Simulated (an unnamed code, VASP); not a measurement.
# SrTiO3 in two plane-wave programs, part 2 of 2

One calculation is typed for both programs; each brings its own data sets. How far apart do they land? The structure shown is the end of the unnamed-code relaxation below.

VASP 6.6.1 and the unnamed code.

So far. Step 3 (VASP: single point, PBEsol, pair 1): The run ends at a pressure of 3.28 GPa.

### 6. VASP: single point, PBEsol, pair 2

Level of this step: PBEsol, no spin polarisation; plane waves and PAW (Sr_sv, Ti_sv, O) (VASP).

The same cell, functional, mesh and smearing now go to VASP, with its own data sets.

The input, INCAR:

```
SYSTEM = SrTiO3
PREC = Accurate
ENCUT = 600
EDIFF = 1E-06
NELM = 120
ISMEAR = -1
SIGMA = 0.02
LREAL = .FALSE.
ALGO = Normal
GGA = PS
NBANDS = 26
LASPH = .TRUE.
LORBIT = 11
LWAVE = .FALSE.
LCHARG = .FALSE.
ISIF = 2
GGA_COMPAT = .FALSE.
EFERMI = MIDGAP
KPAR = 2
```

The input, POSCAR:

```
SrTiO3
1.0
    3.8135181000      0.0000000000      0.0000000000
    0.0000000000      3.8135181000      0.0000000000
    0.0000000000      0.0000000000      3.9404285168
Sr Ti O
1 1 3
Direct
    0.0000000000      0.0000000000      0.0000000000
    0.5000000000      0.5000000000      0.5000000000
    0.5000000000      0.5000000000      0.0000000000
    0.5000000000      0.0000000000      0.5000000000
    0.0000000000      0.5000000000      0.5000000000
```

The input, KPOINTS:

```
Automatic mesh
0
Gamma
7 7 7
0 0 0
```

PAW data sets: Sr_sv, Ti_sv and O (PBE family, release 64).

Run with:

```bash
$ mpirun -np 2 vasp_std
```

Numbers of over 12 decimals in the logs are rounded to 6 here.

Log:

```text
[banner, memory and clock lines left out]
running    2 mpi-ranks, on    1 nodes
[...]
[... a notice as in an earlier step ...]

 LDA part: xc-table for (Slater+PW92), standard interpolation
 POSCAR, INCAR and KPOINTS ok, starting setup
[...]
entering main loop
       N       E                     dE             d eps       ncg     rms          rms(c)
DAV:   1     0.479262878013E+03    0.47926E+03   -0.23582E+04  2080   0.192E+03
DAV:   2     0.255601664981E+01   -0.47671E+03   -0.46122E+03  2336   0.502E+02
DAV:   3    -0.489135252371E+02   -0.51470E+02   -0.50160E+02  2886   0.152E+02
DAV:   4    -0.513562421227E+02   -0.24427E+01   -0.24381E+01  3094   0.299E+01
[...]
DAV:  15    -0.419506008171E+02    0.22692E-05   -0.18405E-05  2760   0.355E-02    0.124E-02
DAV:  16    -0.419506009306E+02   -0.11352E-06   -0.11694E-05  2432   0.221E-02    0.482E-03
DAV:  17    -0.419506007845E+02    0.14608E-06   -0.22232E-06  1802   0.128E-02
   1 F= -.41950601E+02 E0= -.41950601E+02  d E =-.308464E-22
```

Parts of OUTCAR (step 6):

```text
  Total        3.3351485      3.3351485      0.1649650      0.0000000      0.0000000      0.0000000
  in kB       93.2461015     93.2461015      4.6121925      0.0000000      0.0000000      0.0000000
  external PRESSURE =      63.7014652 kB  Pullay stress =       0.0000000 kB

 POSITION                                       TOTAL-FORCE (eV/Angst)
 -----------------------------------------------------------------------------------
      0.00000      0.00000      0.00000         0.000000      0.000000      0.000000
      1.90676      1.90676      1.97021         0.000000      0.000000      0.000000
      1.90676      1.90676      0.00000         0.000000      0.000000      0.000000
      1.90676      0.00000      1.97021         0.000000      0.000000      0.000000
      0.00000      1.90676      1.97021         0.000000      0.000000      0.000000
 -----------------------------------------------------------------------------------
    total drift:                                0.000000      0.000000     -0.000000

  FREE ENERGIE OF THE ION-ELECTRON SYSTEM (eV)
  ---------------------------------------------------
  free  energy   TOTEN  =       -41.9506007845 eV

  energy  without entropy=      -41.9506007845  energy(sigma->0) =      -41.95060078

[... 1 part as in an earlier step ...]

[... 2 further parts left out ...]
[key lines of the parts left out:]
E-fermi :   5.2420
```

The run ends at a pressure of 6.37 GPa.

### 7. Differences

Compared:

```csv
quantity,unnamed code,VASP,difference
pressure (GPa),5.85,6.37,-0.52
gap on the k mesh (eV),1.943,1.904,+0.039
```

A gap on the mesh is an upper bound, since the band edges may lie between its points.

### 8. The unnamed code: relaxation, PBEsol

This run makes the geometry at which the two programs are then compared. The cell compared in this pair holds 56.52 Å³, against 57.31 Å³ for the pair before.

The structure compared here is the end of the unnamed-code relaxation.

The input, input.yaml:

```yaml
crystal:
  lattice:
    - [3.77460465, 0.0, 0.0]
    - [0.0, 3.77460465, 0.0]
    - [0.0, 0.0, 3.96138921]
  atoms:
    - { symbol: Sr, position: [0.0, 0.0, 0.0] }
    - { symbol: Ti, position: [0.5, 0.5, 0.5] }
    - { symbol: O, position: [0.5, 0.5, 0.0] }
    - { symbol: O, position: [0.5, 0.0, 0.5] }
    - { symbol: O, position: [0.0, 0.5, 0.5] }
kpoints:
  mp_grid: { grid: [7, 7, 7] }
scf:
  occupations: { method: fermi_dirac, width: 0.02 }
hamiltonian:
  xc: pbesol
  pseudopotentials: { kind: paw, paw: { folder: soft_1 }, xc_functional: pbe }
basis:
  ecutwfc: 600
output:
  forces: true
  stress: true
relax:
  f_tol: 0.005
  max_steps: 70
  cell: { stress_tol: 0.02, p_target: 0, fix: [a, b, alpha, beta, gamma] }
```

Run with:

```bash
$ dft run input.yaml --threads 4 --pin off --max-ram 10240MiB --backend cpu --events-out ev --progress --plain --runs-dir out
```

Log:

```text
[...]
Crystal: 5 atoms, lattice volume = 56.440 Å³
Basis set: ecut = 600 eV, 1879 PW (Γ), exchange–correlation on 64×64×64 points (8 copies of the dense FFT grid, shifted against one another)
Bands: 25, of which v1, the nominal top of the filled ones, is band 20 counted from 1 (19 counted from 0)
Symmetry: 16 space group operations
[...]
k-points: 40 of 343
[...]
--- Relaxed structure (3 steps of the walk, 3 accepted, 1 SCFs on fresh bases) ---
[...]
cell:  # Å, volume = 56.5214 Å³
    - [3.77460465, 0.0, 0.0]
    - [0.0, 3.77460465, 0.0]
    - [0.0, 0.0, 3.967073]
  atoms:
    - { symbol: Sr, position: [0, 0, 0.0] }
    - { symbol: Ti, position: [0.5, 0.5, 0.500000] }
    - { symbol: O, position: [0.5, 0.5, 0.0] }
    - { symbol: O, position: [0.5, 0, 0.500000] }
    - { symbol: O, position: [0, 0.5, 0.500000] }
[key lines of the parts left out:]
SCF converged after 9 iterations
Free energy (F): -7657.142210 eV
Fermi energy:    11.527484 eV
P = ⅓ Tr σ = 9.2923 GPa (92.923 kbar)
```

Together with a second run for the bands (not shown), it took 3 s on 4 threads of AMD EPYC 9B45 (Zen 5), shared host.

### 9. VASP: single point, PBEsol, pair 3

The same cell, functional, mesh and smearing now go to VASP, with its own data sets.

INCAR is that of step 6.

Edit POSCAR of step 6 so:

```diff
@@ -2,5 +2,5 @@
 1.0
-    3.8135181000      0.0000000000      0.0000000000
-    0.0000000000      3.8135181000      0.0000000000
-    0.0000000000      0.0000000000      3.9404285168
+    3.7746046500      0.0000000000      0.0000000000
+    0.0000000000      3.7746046500      0.0000000000
+    0.0000000000      0.0000000000      3.9670725184
 Sr Ti O
```

KPOINTS is that of step 6.

Run with:

```bash
$ mpirun -np 2 vasp_std
```

Log:

```text
[... set-up lines as in an earlier step ...]
 entering main loop
       N       E                     dE             d eps       ncg     rms          rms(c)
DAV:   1     0.477843963736E+03    0.47784E+03   -0.23711E+04  2080   0.193E+03
DAV:   2     0.131603960856E+01   -0.47653E+03   -0.46207E+03  2348   0.501E+02
DAV:   3    -0.488781528598E+02   -0.50194E+02   -0.49527E+02  2966   0.152E+02
DAV:   4    -0.512141784748E+02   -0.23360E+01   -0.23327E+01  3072   0.291E+01
[...]
DAV:  14    -0.418632535215E+02    0.56276E-05   -0.10571E-04  2570   0.124E-01    0.179E-02
DAV:  15    -0.418632529972E+02    0.52427E-06   -0.17159E-05  2830   0.318E-02    0.116E-02
DAV:  16    -0.418632533332E+02   -0.33604E-06   -0.64521E-06  2412   0.192E-02
   1 F= -.41863253E+02 E0= -.41863253E+02  d E =-.353244E-22
```

Hardware: 2 MPI ranks of Intel Xeon Platinum 8488C (Sapphire Rapids), shared host.

OUTCAR, selected parts (step 9):

```text
  Total        5.1198380      5.1198380      0.1572405      0.0000000      0.0000000      0.0000000
  in kB      145.1288399    145.1288399      4.4571984      0.0000000      0.0000000      0.0000000
  external PRESSURE =      98.2382927 kB  Pullay stress =       0.0000000 kB

 POSITION                                       TOTAL-FORCE (eV/Angst)
 -----------------------------------------------------------------------------------
      0.00000      0.00000      0.00000         0.000000      0.000000      0.000000
      1.88730      1.88730      1.98354         0.000000      0.000000      0.000000
      1.88730      1.88730      0.00000         0.000000      0.000000      0.000000
      1.88730      0.00000      1.98354         0.000000      0.000000      0.000000
      0.00000      1.88730      1.98354         0.000000      0.000000      0.000000
 -----------------------------------------------------------------------------------
    total drift:                                0.000000      0.000000     -0.000000

  FREE ENERGIE OF THE ION-ELECTRON SYSTEM (eV)
  ---------------------------------------------------
  free  energy   TOTEN  =       -41.8632533332 eV

  energy  without entropy=      -41.8632533332  energy(sigma->0) =      -41.86325333

[... 1 part as in an earlier step ...]

[... 2 further parts left out ...]
[key lines of the parts left out:]
E-fermi :   5.3787
```

The run ends at a pressure of 9.82 GPa.

### 10. Differences

The two programs side by side:

| quantity | unnamed code | VASP | difference |
| --- | --- | --- | --- |
| pressure (GPa) | 9.29 | 9.82 | -0.53 |
| gap on the k mesh (eV) | 1.938 | 1.897 | +0.041 |

A gap on the mesh is an upper bound, since the band edges may lie between its points.

### 11. Summary of results

```
difference in gap on the k mesh (single point, PBEsol, pair 1) : 0.037 eV
difference in gap on the k mesh (single point, PBEsol, pair 2) : 0.039 eV
difference in pressure (single point, PBEsol, pair 2)          : -0.52 GPa
difference in gap on the k mesh (single point, PBEsol, pair 3) : 0.041 eV
difference in pressure (single point, PBEsol, pair 3)          : -0.53 GPa
```

What this shows: The difference in pressure is -0.53 GPa (single point, PBEsol, pair 3), within the 1 GPa picked in this series as the mark of a large difference. 3 further pairs of this series are not shown here. Such differences can come from data sets, numerical settings and the points named under the comparisons, not from the functional's error against experiment.

[Lines on the potential files, build, host, timing and source positions are cut from VASP's logs without a mark.]

[Logs are printed without paths, hosts, clocks, repeated set-up lines and the standing remarks that a program may print on its own settings, such as how far it seeks lower states.]

[Hosts, paths, dates, database ids (printed as entryN), source tags and the programs' standing remarks are cut or masked in the printed files.]

[VASP runs that did not converge can be left out without a line of their own.]
